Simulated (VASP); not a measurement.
A cell of GaFe3 (space group Pm-3m) near equilibrium:

```
Fe3Ga
1.0
    3.63577     0.00000     0.00000
    0.00000     3.63577     0.00000
    0.00000     0.00000     3.63577
Ga Fe
1 3
Direct
  0.00000   0.00000   0.00000
  0.00000   0.50000   0.50000
  0.50000   0.00000   0.50000
  0.50000   0.50000   0.00000
```

Method: r2SCAN meta-GGA, VASP's PBE PAW potentials (set 64) (plane waves; VASP).

The run has a spin-polarised start.

```
run               ΔE (meV/atom)   σxx   σyy   σzz  largest shear component, with its sign (GPa)  largest force (eV/Å)  moment (μB)
----------------  -------------  ----  ----  ----  --------------------------------------------  --------------------  -----------
as it is                    0.0  0.65  0.65  0.65                                          0.00                 0.000         7.25
after one change            8.0  5.91  6.75  6.75                                          0.00                 0.000         7.18
```
Stress is in GPa, positive when the cell is compressed.

Question: Which change was made?
A. atom 2 (Fe) moved by -0.100 Å along z
B. biaxial strain of -1.5 % in the yz plane
C. isotropic strain of +3.0 %
D. atom 2 (Fe) moved by -0.100 Å along y

Answer: B, biaxial strain of -1.5 % in the yz plane

The structure comes from a computed database's GaFe3 entry (Pm-3m); how it stands against other phases isn't given here. The spin order is the one that the start imposed; others were not tried in this run.
